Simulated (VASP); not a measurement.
All values below come from PBE GGA with D3 dispersion (Becke-Johnson damping), VASP's PBE PAW potentials (set 64) (plane waves; VASP 6.6.1).

The input files of a VASP run:

INCAR:
```
SYSTEM = C on Ti
PREC = Normal
ENCUT = 450
EDIFF = 1E-6
NELM = 100
ALGO = Normal
LREAL = Auto
LASPH = .TRUE.
ISMEAR = 1
SIGMA = 0.1
GGA = PE
IVDW = 12
LMAXMIX = 4
LWAVE = .FALSE.
LCHARG = .FALSE.
NELMIN = 4
LDIPOL = .TRUE.
IDIPOL = 3
DIPOL = 0.5 0.5 0.5
SYMPREC = 1E-4
LVHAR = .TRUE.
LORBIT = 11
```

### KPOINTS
```
Automatic mesh
0
Gamma
6 6 1
0 0 0
```

POSCAR:
```
C on Ti
1.0
  4.9200000000   0.0000000000   0.0000000000
 -2.4600000000   4.2608450000   0.0000000000
  0.0000000000   0.0000000000  24.9200000000
Ti C
12 8
Cart
  1.6475942407   0.0131564514   7.7316885325
  1.6454529790   0.0094476773  12.3847463298
  0.8218528800   1.4202802464  10.1131909126
  0.8362926259   1.4202802464  14.7966224867
  1.6475967007   2.8274083022   7.7316885325
  1.6454554390   2.8311170763  12.3847463298
  3.2790747900   0.0016053513  10.1131909126
  3.2718549170   0.0141105381  14.7966224867
  4.0848090585   1.4202802464   7.7316885325
  4.0890915820   1.4202802464  12.3847463298
  3.2790723300   2.8389594023  10.1131909126
  3.2718524570   2.8264542155  14.7966224867
  1.2136411080   2.1415440967  17.0397076488
 -0.0000024600   2.8405647536  17.0815420988
 -0.0014521392   4.2411169856  17.0397076488
  1.2136386480   0.6990206569  17.0397076488
 -1.2121889688   2.1390289178  17.0397076488
  2.4585454008   2.8602927681  17.0397076488
 -2.4600000000   4.2608450000  17.0815420988
  3.7078085712   0.7015358359  17.0397076488
```

POTCAR, in this order: Ti C (PBE.64 set). Program: vasp_std. Read from the step before: WAVECAR.

What VASP printed:

OSZICAR:
```
       N       E                     dE             d eps       ncg     rms          rms(c)
DAV:   1    -0.162424929854E+03   -0.16242E+03   -0.16723E-01  1273   0.179E+00    0.269E+00
DAV:   2    -0.215878329728E+03   -0.53453E+02   -0.23892E+02  1286   0.473E+01    0.399E+01
DAV:   3    -0.158583505497E+03    0.57295E+02   -0.12486E+02  1207   0.368E+01    0.635E+00
DAV:   4    -0.162104981549E+03   -0.35215E+01   -0.38744E+01  1076   0.150E+01    0.250E+00
DAV:   5    -0.162311754689E+03   -0.20677E+00   -0.31821E+00  1068   0.454E+00    0.131E+00
DAV:   6    -0.162324391588E+03   -0.12637E-01   -0.67369E-01  1041   0.285E+00    0.128E+00
DAV:   7    -0.162296113039E+03    0.28279E-01   -0.15111E-01  1172   0.140E+00    0.589E-01
DAV:   8    -0.162293198011E+03    0.29150E-02   -0.15669E-02  1140   0.462E-01    0.408E-01
DAV:   9    -0.162292215210E+03    0.98280E-03   -0.22423E-03  1084   0.195E-01    0.285E-01
DAV:  10    -0.162290646917E+03    0.15683E-02   -0.33680E-03  1244   0.215E-01    0.130E-01
DAV:  11    -0.162290520509E+03    0.12641E-03   -0.45321E-04  1116   0.687E-02    0.995E-02
DAV:  12    -0.162290534577E+03   -0.14069E-04   -0.47676E-05  1084   0.275E-02    0.938E-02
DAV:  13    -0.162290348623E+03    0.18595E-03   -0.41606E-04  1220   0.786E-02    0.313E-02
DAV:  14    -0.162290333515E+03    0.15109E-04   -0.95569E-05  1172   0.309E-02    0.167E-02
DAV:  15    -0.162290341274E+03   -0.77597E-05   -0.87486E-06   844   0.139E-02    0.220E-02
DAV:  16    -0.162290330996E+03    0.10278E-04   -0.17660E-05  1148   0.147E-02    0.120E-02
DAV:  17    -0.162290329596E+03    0.13998E-05   -0.61078E-06   884   0.786E-03    0.736E-03
DAV:  18    -0.162290329290E+03    0.30647E-06   -0.12594E-06   564   0.483E-03
   1 F= -.16963673E+03 E0= -.16963755E+03  d E =0.245487E-02
```

### OUTCAR
```
------------------------ aborting loop because EDIFF is reached ----------------------------------------
 Edisp (eV)   -7.34640
  FORCE on cell =-STRESS in cart. coord.  units (eV):
  Direction    XX          YY          ZZ          XY          YZ          ZX
  --------------------------------------------------------------------------------------
  Total       5.73579     5.73579    -7.40523     0.00000     0.00000     0.00000
  in kB      17.59118    17.59118   -22.71120     0.00000     0.00000     0.00000
  external pressure =        4.16 kB  Pullay stress =        0.00 kB
  volume of cell :      522.41
      direct lattice vectors                 reciprocal lattice vectors
     4.920000000  0.000000000  0.000000000     0.203252033  0.117347615  0.000000000
    -2.460000000  4.260845000  0.000000000     0.000000000  0.234695231  0.000000000
     0.000000000  0.000000000 24.920000000     0.000000000  0.000000000  0.040128411
 POSITION                                       TOTAL-FORCE (eV/Angst)
 -----------------------------------------------------------------------------------
      1.64759      0.01316      7.73169        -0.045293     -0.078449      0.515895
      1.64545      0.00945     12.38475        -0.057263     -0.099183      0.266669
      0.82185      1.42028     10.11319        -0.073598     -0.000000     -0.595661
      0.83629      1.42028     14.79662        -0.236942     -0.000000      0.184886
      1.64760      2.82741      7.73169        -0.045293      0.078449      0.515895
      1.64546      2.83112     12.38475        -0.057263      0.099183      0.266669
      3.27907      0.00161     10.11319         0.036799     -0.063738     -0.595661
      3.27185      0.01411     14.79662         0.118471     -0.205198      0.184886
      4.08481      1.42028      7.73169         0.090585     -0.000000      0.515895
      4.08909      1.42028     12.38475         0.114527     -0.000000      0.266669
      3.27907      2.83896     10.11319         0.036799      0.063738     -0.595661
      3.27185      2.82645     14.79662         0.118471      0.205198      0.184886
      1.21364      2.14154     17.03971         1.184314     -1.470397      0.215735
     -0.00000      2.84056     17.08154        -0.000000     -0.000000     -1.204890
     -0.00145      4.24112     17.03971         0.681244      1.760845      0.215735
      1.21364      0.69902     17.03971         1.184314      1.470397      0.215735
     -1.21219      2.13903     17.03971        -1.865558     -0.290448      0.215735
      2.45855      2.86029     17.03971         0.681244     -1.760845      0.215735
      0.00000      0.00000     17.08154         0.000000     -0.000000     -1.204890
      3.70781      0.70154     17.03971        -1.865558      0.290448      0.215735
 -----------------------------------------------------------------------------------
    total drift:                                0.001889     -0.001089      0.010028
  FREE ENERGIE OF THE ION-ELECTRON SYSTEM (eV)
  ---------------------------------------------------
  free  energy   TOTEN  =      -169.6367290958 eV

  energy  without entropy=     -169.6391839681  energy(sigma->0) =     -169.63754739

 total charge

# of ion       s       p       d       tot
------------------------------------------
    1        0.558   0.445   2.388   3.390
    2        0.575   0.632   2.447   3.653
    3        0.575   0.621   2.463   3.659
    4        0.505   0.559   2.515   3.578
    5        0.558   0.445   2.388   3.390
    6        0.575   0.632   2.447   3.653
    7        0.575   0.621   2.463   3.659
    8        0.505   0.559   2.515   3.578
    9        0.558   0.445   2.388   3.390
   10        0.575   0.632   2.447   3.653
   11        0.575   0.621   2.463   3.659
   12        0.505   0.559   2.515   3.578
   13        0.857   1.814   0.000   2.671
   14        0.875   1.827   0.000   2.703
   15        0.857   1.814   0.000   2.671
   16        0.857   1.814   0.000   2.671
   17        0.857   1.814   0.000   2.671
   18        0.857   1.814   0.000   2.671
   19        0.875   1.827   0.000   2.703
   20        0.857   1.814   0.000   2.671
--------------------------------------------------
tot         13.533  21.307  29.436  64.276
```
(Selected blocks of OUTCAR.)

This is a static run at fixed geometry: the electronic loop converged, but the atoms were not relaxed, and forces of up to 1.9 eV/Å remain.  At this cut-off the stress carries a Pulay error, which pulls relaxed volumes low.

The cell is a single graphene sheet on a four-layer titanium slab, with vacuum above and below. The titanium is compressed in the plane to fit the graphene lattice.
